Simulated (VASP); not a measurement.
Data:

```yaml
crystal:
  lattice:
    - [-2.29039, 2.29039, 5.65716]
    - [2.29039, -2.29039, 5.65716]
    - [2.29039, 2.29039, -5.65716]
  atoms:
    - { symbol: Ba, position: [0.00000, 0.00000, 0.00000] }
    - { symbol: Al, position: [0.75000, 0.25000, 0.50000] }
    - { symbol: Al, position: [0.25000, 0.75000, 0.50000] }
    - { symbol: Al, position: [0.38072, 0.38072, 0.00000] }
    - { symbol: Al, position: [0.61928, 0.61928, 0.00000] }
```

All values below come from PBE GGA, VASP's PBE PAW potentials (set 64) (plane waves; VASP 6.6.1). Run with 400 eV cut-off, 11×11×11 Γ-centred mesh, tetrahedra with Blöchl corrections, potentials Ba_sv Al.

What does the run give for the energy per atom (σ→0)?

```json
{
  "energy per atom (σ→0)": "-3.615 eV/atom"
}
```

The absolute energy has meaning only against runs of the same code, potentials and settings.

The compound is BaAl4 in the sg139 structure. It was relaxed first.
